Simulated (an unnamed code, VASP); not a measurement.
## Te2Mo in two plane-wave programs

One calculation is typed for both programs; each brings its own data sets. How far apart do they land? The cell is taken from a series of runs on this material, whose earlier steps may have relaxed, scaled, displaced or heated it; both programs get it as it stands.

Calculated with the unnamed code; plane waves, with VASP 6.6.1 beside it; PBEsol.

## 1. The starting structure

The cell holds 3 atoms: 1 Mo and 2 Te. Its edges and angles: a = 3.498 Å, b = 3.447 Å, c = 30.424 Å, α = 90.0°, β = 90.0°, γ = 120.5°. Vacuum lies along c.

Coordinates:

```cif
data_structure
_symmetry_space_group_name_H-M 'P 1'
_symmetry_Int_Tables_number 1
_cell_length_a 3.4982
_cell_length_b 3.4469
_cell_length_c 30.4240
_cell_angle_alpha 90.000
_cell_angle_beta 90.000
_cell_angle_gamma 120.494
_cell_volume 316.11
loop_
_atom_site_label
_atom_site_type_symbol
_atom_site_fract_x
_atom_site_fract_y
_atom_site_fract_z
_atom_site_occupancy
Mo1 Mo 0.00000 0.00000 0.32869 1
Te2 Te 0.33539 0.67077 0.38946 1
Te3 Te 0.66461 0.32923 0.26792 1
```

## 2. The unnamed code: zone-centre phonons, PBEsol

The unnamed code runs on its PAW soft_1 files.

Second derivatives magnify differences that forces hide, and they need a tight electronic threshold.

The input, input.yaml:

```yaml
crystal:
  lattice:
    - [3.4981948836, 0.0, 0.0]
    - [-1.7490974418, 2.9701231731, 0.0]
    - [0.0, 0.0, 30.424]
  atoms:
    - { symbol: Mo, position: [0.0, 0.0, 0.328687878] }
    - { symbol: Te, position: [0.3353858763, 0.6707717525, 0.3894589895] }
    - { symbol: Te, position: [0.6646141237, 0.3292282475, 0.2679167665] }
  periodic: [true, true, false]
kpoints:
  mp_grid: { grid: [15, 15, 1] }
hamiltonian:
  xc: pbesol
  pseudopotentials: { kind: paw, paw: { folder: soft_1 }, xc_functional: pbe }
scf:
  occupations: { method: methfessel_paxton, width: 0.2 }
output:
  eigenvalues: true
phonons:
  method: dfpt
```

Command:

```sh
$ dft run input.yaml --threads 4 --pin off --max-ram 16384MiB --backend cpu --events-out ev --progress --plain --runs-dir out
```

Numbers of over 12 decimals in the logs are rounded to 6 here.

What it wrote:

```text
Warning: crystal.symmetry: narrowed to the stabiliser of the run's FFT grids — unitary ops 4 → 2. A phonons.method: dfpt run fills in the rows of the dynamical matrix that it does not solve by its symmetry operations, which is exact only for operations that map its FFT grids onto themselves: filled in by any other, the frequencies could depend on the order in which like atoms are typed, or, by more than the grids' own error, on where the crystal sits among the grids' points. Excluded: 2 operations. The run can therefore solve more perturbations, solve them on more k-points, or both, and cost more. [rest of the remark cut]
Engine: dft, aarch64-unknown-linux-gnu
Pseudopotentials: kind: paw
Pseudopotential: Mo, paw, valence charge 14, recommended cutoff 420 eV (normal), soft_1/Mo.paw
Pseudopotential: Te, paw, valence charge 16, recommended cutoff 420 eV (normal), soft_1/Te.paw
Functional definition: PBEsol
  exchange = pbesol_x
  correlation = pbesol_c
Crystal: 3 atoms, lattice volume = 316.107 Å³
Basis set: ecut = 420 eV, 6145 PW (Γ), exchange–correlation on 48×48×432 points (8 copies of the dense FFT grid, shifted against one another)
Bands: 28, of which v1, the nominal top of the filled ones, is band 23 counted from 1 (22 counted from 0)
Symmetry: 4 space group operations
k-points: 64 of 225 (irreducible under 2 space group operations, time reversal used)
Non-local potential: Mo, projectors of the file, l = 0: 3, l = 1: 2, l = 2: 2, l = 3: 1
Non-local potential: Te, projectors of the file, l = 0: 2, l = 1: 2, l = 2: 2, l = 3: 1
PAW form: soft (Blöchl's): semilocal exchange-correlation on the pseudo side does not see the compensation charge
PAW frozen core: Mo, regenerated for the run's functional, and the local potential with it (the file was generated under x = pbe(κ = 0.804, μ = 0.219515), c = pbe(β = 0.066725))
PAW frozen core: Te, regenerated for the run's functional, and the local potential with it (the file was generated under x = pbe(κ = 0.804, μ = 0.219515), c = pbe(β = 0.066725))
PAW one-centre angular grid: Mo, 590 points (default); XC on 64 Gauss nodes
PAW one-centre angular grid: Te, 590 points (default); XC on 64 Gauss nodes
Initial density: superposition of atomic densities (neutral atoms: chi_scale 0, normalization atom)
Initial wavefunctions: pseudopotential atomic-orbital guess
Functional: x = pbesol(κ = 0.804, μ = 0.123457), c = pbesol(β = 0.046)
SCF iter   1: F=—  HF=-18701.697739 eV  |F-HF|=—  |Δ(HF+E_count)|=         —  Δρ=2.39e-2  dr2=2.47e0  ethr=3.10e-3  ⟨swp⟩=15.8  Hψ=13918  notcnv=0
preconditioner: auto → LDOS  [metal: Δε(μ)=0.023 eV  Ē_g=7.692 eV  σ=0.200 eV  W_gap=0.10  n_scr=18 (ndim 8)  ℏωp=8.9 eV  f_vac=0.736  D(μ)=1.03/eV (n_scr^D=6)  β→1.0]
SCF iter   2: F=—  HF=-18701.465205 eV  |F-HF|=—  |Δ(HF+E_count)|=   2.33e-1  S|Δr|=    0.00e0  Δρ=2.09e-2  dr2=1.92e0  ethr=3.10e-3  ⟨swp⟩=4.2  Hψ=5046  notcnv=0
SCF iter   3: F=—  HF=-18700.983093 eV  |F-HF|=—  |Δ(HF+E_count)|=   4.82e-1  S|Δr|=    0.00e0  Δρ=3.68e-3  dr2=7.41e-2  ethr=3.10e-3  ⟨swp⟩=3.7  Hψ=4657  notcnv=0  defer=1
SCF iter   4: F=—  HF=-18700.969484 eV  |F-HF|=—  |Δ(HF+E_count)|=   1.36e-2  S|Δr|=    0.00e0  Δρ=7.11e-4  dr2=3.39e-3  ethr=1.61e-4  ⟨swp⟩=2.5  Hψ=3169  notcnv=0  defer=3
SCF iter   5: F=—  HF=-18700.968614 eV  |F-HF|=—  |Δ(HF+E_count)|=   8.70e-4  S|Δr|=    0.00e0  Δρ=2.24e-4  dr2=3.39e-4  ethr=7.38e-6  ⟨swp⟩=4.2  Hψ=4691  notcnv=0  defer=3
SCF iter   6: F=—  HF=-18700.968627 eV  |F-HF|=—  |Δ(HF+E_count)|=   1.30e-5  S|Δr|=    0.00e0  Δρ=5.37e-5  dr2=5.21e-6  ethr=7.36e-7  ⟨swp⟩=3.3  Hψ=3609  notcnv=0  defer=3
SCF iter   7: F=—  HF=-18700.968637 eV  |F-HF|=—  |Δ(HF+E_count)|=   9.67e-6  S|Δr|=    0.00e0  Δρ=9.90e-6  dr2=2.60e-7  ethr=1.13e-8  ⟨swp⟩=3.8  Hψ=4201  notcnv=0  defer=3
SCF iter   8: F=—  HF=-18700.968727 eV  |F-HF|=—  |Δ(HF+E_count)|=   9.06e-5  S|Δr|=    0.00e0  Δρ=1.61e-6  dr2=6.84e-9  ethr=5.65e-10  ⟨swp⟩=3.9  Hψ=4261  notcnv=0  defer=3
SCF iter   9: F=—  HF=-18700.968727 eV  |F-HF|=—  |Δ(HF+E_count)|=   2.66e-8  S|Δr|=    0.00e0  Δρ=3.16e-7  dr2=1.04e-9  ethr=1.49e-11  ⟨swp⟩=3.7  Hψ=4225  notcnv=0  defer=3
SCF iter  10: F=—  HF=-18700.968727 eV  |F-HF|=—  |Δ(HF+E_count)|=   1.95e-9  S|Δr|=    0.00e0  Δρ=8.59e-8  dr2=3.09e-11  ethr=2.26e-12  ⟨swp⟩=3.5  Hψ=3506  notcnv=0  defer=3
SCF iter  11: F=-18700.968727 eV  HF=-18700.968727 eV  |F-HF|=1.35e-10  |Δ(HF+E_count)|=  4.87e-10  S|Δr|=    0.00e0  Δρ=2.15e-8  dr2=1.45e-12  ethr=1.00e-12  ⟨swp⟩=16.8  Hψ=14611  notcnv=0
SCF 1 converged in 11 iterations: F = -18700.968727 eV  dr2 = 1.45e-12
  greatest PAW one-centre occupation: 0.998 electrons in one spin orbital (limit 2), on the Mo atom at site 0 (counted from 0), in its partial waves of l = 0
DFPT response loops at Γ: preconditioner auto → none (partly filled bands, converged f_vac=0.741); β = 0.50; Broyden in place of MSR1
SCF converged after 11 iterations
Stability not checked: this state was not tested for a lower state beside it, because cold or Methfessel-Paxton smearing, or corrected tetrahedra, fill the levels in a way that the test cannot read (fill_not_monotonic; see scf.lower_state_search)
Free energy (F): -18700.968727 eV
Harris-Foulkes:  -18700.968727 eV  (|F-HF|=1.35e-10)
Internal energy: -18700.971971 eV  (E = F + TS)
E sigma→0 (E₀):  -18700.969538 eV
Entropy (-TS):   0.003244 eV (1.081 meV/atom)
Fermi energy:    -4.250191 eV
--- Per-component energies (eV) ---
  E_band       = -1363.584809
  E_kinetic    = 768.589415
  E_local      = -109565.775814  (includes V_loc(G=0)·N_el)
  E_nonlocal   = 289.039493
  E_hartree    = 54261.487289
  E_xc         = -418.228152
  E_vxc        = -423.003647  (∫ρ·V_xc dr)
  E_paw        = -12342.942791  (= ΣΔE_a)
  E_vpaw       = -955.408869  (= ΣTr[D̂ρ^β])
  E_aug_tail   = 0.000220  (compensation charges beyond the density's cutoff)
  E_ewald      = 48305.899446
  E_core_change = 0.958922  (= ΣΔE_core)
  E_smearing   = 0.003244  (= −TS)
  E_closure    = 0.000000  (closes the sum)
  Σ components = -18700.968727   (vs F -18700.968727, Δ=0.00e0)
--- Band table (eV; the first three rows and the last of 64) ---
  k-point 0: bands = [... 19 lower, -6.6655, -5.6555, -5.1092, -4.9626, -2.8080, -2.6168, -0.6656, -0.5850, ... 1 higher]
  k-point 1: bands = [... 19 lower, -6.4771, -5.6608, -5.2000, -5.0696, -2.9375, -2.7865, -0.9562 (-0.9562°), -0.7103, ... 1 higher]
  k-point 2: bands = [... 19 lower, -6.3542, -5.8143, -5.3937, -5.3275, -3.4695, -2.7934, -1.8007, -0.9603, ... 1 higher]
  k-point 63: bands = [... 19 lower, -7.8243, -7.5733, -6.7454, -4.4898, -4.1357, -3.1791, -2.9065, -1.2018, ... 1 higher]
  ° read free of the cell's end (the report's vacuum.weakly_bound_levels)
--- Phonons (Γ-DFPT): 9 representative perturbations + reference, on 64 of 225 k-points (Σ response iterations 37) ---
  ASR residual: 1.383e-4 → 0.000e0 eV/Å²; symmetrization residual: 4.795e-5 eV/Å²
  The last average, over the group as it would stand without the narrowing to the FFT grids, took up to 5.431e-6 eV/Å² of the zone centre's force constants
  ASR residual per site (eV/Å²): 1.38e-4 7.27e-5 6.98e-5
  Γ frequencies (cm⁻¹): 0.00 0.00 0.00 112.00 112.96 161.49 174.92 179.93 250.24
  non-analytic LO–TO correction: not included (Born effective charges unavailable; polar crystals: no LO–TO splitting at Γ)
```

It took 2.8 min on 4 threads of Arm Neoverse V1, shared host; peak memory 2.1 GiB.

Reading the cycles: dr2 is the Hartree energy of the density residual (eV), the measure of convergence; HF is the Harris–Foulkes estimate of the energy, which meets the free energy F at convergence.

(Part 1 of 2 ends here.)

[Lines on the potential files, build, host, timing and source positions are cut from VASP's logs without a mark.]

[Logs are printed without paths, hosts, clocks, repeated set-up lines and the standing remarks that a program may print on its own settings, such as how far it seeks lower states.]

[Hosts, paths, dates, database ids (printed as entryN), source tags and the programs' standing remarks are cut or masked in the printed files.]

[VASP runs that did not converge can be left out without a line of their own.]
